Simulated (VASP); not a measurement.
# NaB3 (P3m1) in VASP: density of states with RPBE

Aim: the density of states of NaB3 with RPBE.

Program: VASP 6.6.1. These are calculated values, not measurements. Logs are shortened: lines on timing, memory, paths and dates and some standing lists are left out, and cuts for length are marked.

### Step 1. Starting point

The structure is trigonal, space group P3m1 (No. 156). Conventional cell: a = 3.320 Å, b = 3.320 Å, c = 4.369 Å, α = 90.00°, β = 90.00°, γ = 120.00°. Na (site symmetry 3m) is surrounded by 3 B at 2.07 Å. B (site symmetry m) has 2 B at 1.32 Å as nearest neighbours.

The cell was built by a generator and needn't be a form met in nature.

### Step 2. Density of states, RPBE, collinear spin, ferromagnetic start

run.py

```python
from ase import Atoms
from ase.calculators.vasp import Vasp
from ase.dft.dos import DOS

atoms = Atoms(
    ['Na', 'B', 'B', 'B'],
    cell=[[3.31976159, 0.0, 0.0], [-1.6598808, 2.87499787, 0.0], [0.0, 0.0, 4.36924601]],
    scaled_positions=[[0.0, 0.0, 0.85908769], [0.79956493, 0.20043507, 0.46546929], [0.79956493, 0.59912987, 0.46546929], [0.40087013, 0.20043507, 0.46546929]],
    pbc=True,
)
atoms.set_initial_magnetic_moments([0.5, 0.0, 0.0, 0.0])
calc = Vasp(
    directory='calc',
    xc='rpbe',
    pp='PBE',
    setups='minimal',
    prec='Accurate',
    encut=500,
    ediff=1e-06,
    ismear=0,
    sigma=0.1,
    lreal=False,
    lasph=True,
    nelm=60,
    algo='Normal',
    isif=2,
    lwave=False,
    lcharg=False,
    ispin=2,
    lorbit=10,
    kpts=[9, 9, 6],
    gamma=True,
)
atoms.calc = calc

print('energy (eV):', atoms.get_potential_energy())
print('free energy (eV):', atoms.get_potential_energy(force_consistent=True))
print('forces (eV/A):')
print(atoms.get_forces())
print('stress (eV/A^3, Voigt):', atoms.get_stress())
print('Fermi level (eV):', calc.get_fermi_level())
print('moment (muB):', atoms.get_magnetic_moment())
print('site moments (muB):', atoms.get_magnetic_moments())
dos = DOS(calc, width=0.05, window=(-10, 10), npts=201)
print('E - E_F (eV), DOS (1/eV)')
for e, g in zip(dos.get_energies(), dos.get_dos()):
    print(f'{e:8.3f} {g:10.4f}')
```

Potentials or basis: VASP PAW PBE potentials, release 64 (Na, B).

Command:

```
$ python run.py
```

The log of the run:

```text
energy (eV): -12.24004189
free energy (eV): -12.24419274
forces (eV/A):
[[ 0.00000000e+00 -0.00000000e+00  5.65616327e+00]
 [ 1.57425667e+01 -9.08897514e+00 -1.88538776e+00]
 [-3.00000000e-08  1.81779503e+01 -1.88538776e+00]
 [-1.57425667e+01 -9.08897514e+00 -1.88538776e+00]]
stress (eV/A^3, Voigt): [-5.36395080e-01 -5.36395080e-01 -2.06154878e-01 -0.00000000e+00
 -0.00000000e+00  9.29984860e-10]
Fermi level (eV): 5.10482478
moment (muB): -7.1e-06
site moments (muB): [ 0. -0. -0. -0.]
E - E_F (eV), DOS (1/eV)
 -10.000     0.0000
  -9.900     0.0000
  -9.800     0.0000
  -9.700     0.0000
  -9.600     0.0000
  -9.500     0.0000
[... 193 lines left out ...]
   9.900     0.0000
  10.000     0.0000
```

It took 46 s on 1 thread of Intel Xeon Platinum 8259CL at 2.50GHz (Skylake/Cascade Lake), shared host; peak memory 0.18 GiB.

What came out:

| Quantity | Value |
| --- | --- |
| Free energy | -12.2442 eV |
| Pressure | 68.3 GPa |
| Largest force | 18.275 eV/Å |
| Band gap on the k mesh | none (metal or under the smearing width) |
| Net moment | 0.00 μB per cell |
| Valence electrons inside the program's atomic spheres | Na 0.22; B 2.49 |

Forces on the atoms (eV/Å):
```
Na    0.000   0.000   5.656
B    15.743  -9.089  -1.885
B     0.000  18.178  -1.885
B   -15.743  -9.089  -1.885
```

States per cell in windows of 0.5 eV (zero at the Fermi level; states under -8 eV left out):
```tsv
from (eV)	up	down	B2_p_up	B2_p_down	B3_p_up	B3_p_down	B4_p_up	B4_p_down
-8.0	0.21	0.21	0.05	0.05	0.05	0.05	0.05	0.05
-7.5	0.11	0.11	0.03	0.03	0.03	0.03	0.03	0.03
-7.0	0.06	0.06	0.01	0.01	0.01	0.01	0.01	0.01
-6.5	0.24	0.24	0.03	0.03	0.03	0.03	0.03	0.03
-6.0	0.17	0.17	0.03	0.03	0.03	0.03	0.03	0.03
-5.5	0.30	0.30	0.05	0.05	0.05	0.05	0.05	0.05
-5.0	0.36	0.36	0.06	0.06	0.06	0.06	0.06	0.06
-4.5	0.46	0.46	0.09	0.09	0.09	0.09	0.09	0.09
-4.0	0.15	0.15	0.03	0.03	0.03	0.03	0.03	0.03
-3.5	0.08	0.08	0.02	0.02	0.02	0.02	0.02	0.02
-3.0	0.08	0.08	0.02	0.02	0.02	0.02	0.02	0.02
-2.5	0.26	0.26	0.05	0.05	0.05	0.05	0.05	0.05
-2.0	0.37	0.37	0.08	0.08	0.08	0.08	0.08	0.08
-1.5	0.20	0.20	0.04	0.04	0.04	0.04	0.04	0.04
-1.0	0.07	0.07	0.02	0.02	0.02	0.02	0.02	0.02
-0.5	0.14	0.14	0.02	0.02	0.02	0.02	0.02	0.02
0.0	0.17	0.17	0.02	0.02	0.02	0.02	0.02	0.02
0.5	0.16	0.16	0.01	0.01	0.01	0.01	0.01	0.01
1.0	0.32	0.32	0.03	0.03	0.03	0.03	0.03	0.03
1.5	0.24	0.24	0.02	0.02	0.02	0.02	0.02	0.02
2.0	0.13	0.13	0.01	0.01	0.01	0.01	0.01	0.01
2.5	0.31	0.31	0.03	0.03	0.03	0.03	0.03	0.03
3.0	0.34	0.34	0.04	0.04	0.04	0.04	0.04	0.04
3.5	0.18	0.18	0.02	0.02	0.02	0.02	0.02	0.02
4.0	0.47	0.47	0.05	0.05	0.05	0.05	0.05	0.05
4.5	0.47	0.47	0.06	0.06	0.06	0.06	0.06	0.06
5.0	0.40	0.40	0.05	0.05	0.05	0.05	0.05	0.05
5.5	0.44	0.44	0.05	0.05	0.05	0.05	0.05	0.05
6.0	0.29	0.29	0.04	0.04	0.04	0.04	0.04	0.04
6.5	0.07	0.07	0.01	0.01	0.01	0.01	0.01	0.01
7.0	0.03	0.03	0.00	0.00	0.00	0.00	0.00	0.00
7.5	0.01	0.01	0.00	0.00	0.00	0.00	0.00	0.00
```

Caveat: the pressure on the cell as given is tens of GPa; the PAW data sets were made with another functional, which shifts forces and pressure a little.
